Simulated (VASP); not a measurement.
Level of theory: LDA (Ceperley-Alder, Perdew-Zunger), VASP's LDA PAW potentials (set 64) (plane waves; VASP 6.6.1).

A VASP calculation is set up with these files.

### POSCAR
```
Ge3N4
1
    8.0509300000     0.0000000000     0.0000000000
   -4.0254650000     6.9723100000     0.0000000000
    0.0000000000     0.0000000000     3.0835200000
Ge N
6 8
Direct
  0.8258140000   0.2412740000   0.7884940000
  0.1776790000   0.7669950000   0.2405760000
  0.5841760000   0.8155200000   0.2177950000
  0.4267810000   0.1844440000   0.7597960000
  0.7562170000   0.5860590000   0.7382430000
  0.2518770000   0.4102340000   0.2248530000
  0.6815540000   0.3395760000   0.7745400000
  0.3238980000   0.6729630000   0.2394100000
  0.6519300000   0.9544310000   0.7502090000
  0.3306200000   0.0333390000   0.2766530000
  0.6839920000   0.6662630000   0.2477100000
  0.3140580000   0.3399510000   0.7468580000
  0.0230300000   0.6874420000   0.7752770000
  0.9683750000   0.3015100000   0.2195880000
```

**KPOINTS**
```
K-points
0
G
2 2 5
0.5 0.5 0.5
```

### INCAR
```
SYSTEM = Ge3N4
PREC = Accurate
ENCUT = 400
EDIFF = 1E-6
NELM = 100
ALGO = Normal
LREAL = Auto
LASPH = .TRUE.
ISMEAR = 0
SIGMA = 0.01
LMAXMIX = 4
LWAVE = .FALSE.
LCHARG = .FALSE.
ISIF = 2
```

POTCAR, in this order: Ge_d N (LDA.64 set). Program: vasp_std.

At this cut-off the stress carries a Pulay error, which pulls relaxed volumes low.

Task: What does the run give for the energy per atom (σ→0), pressure?

Result: 
| Property | Result |
|---|---|
| energy per atom (σ→0) | -7435 meV/atom |
| pressure | -2.07 GPa |

### OSZICAR
```
...
DAV:   9    -0.104083476364E+03    0.28778E-01   -0.10830E-01  6432   0.468E+00    0.329E-01
DAV:  10    -0.104084468860E+03   -0.99250E-03   -0.19407E-02  5984   0.141E+00    0.208E-01
DAV:  11    -0.104084780420E+03   -0.31156E-03   -0.35794E-03  5568   0.612E-01    0.986E-02
DAV:  12    -0.104084835218E+03   -0.54798E-04   -0.80249E-04  5352   0.502E-01    0.333E-02
DAV:  13    -0.104084836732E+03   -0.15139E-05   -0.18300E-04  6312   0.241E-01    0.143E-02
DAV:  14    -0.104084840119E+03   -0.33875E-05   -0.70221E-05  5984   0.827E-02    0.496E-03
DAV:  15    -0.104084841028E+03   -0.90880E-06   -0.71406E-06  4952   0.362E-02
   1 F= -.10408484E+03 E0= -.10408484E+03  d E =-.566358E-12
```

The structure comes from a computed database's Ge3N4 entry; how it stands against other phases isn't given here. The cell was not relaxed at this level, atoms are displaced from their ideal sites. The k-mesh is coarse (spacing up to 0.45 per Å, 2π included), so the numbers may not be converged in it.
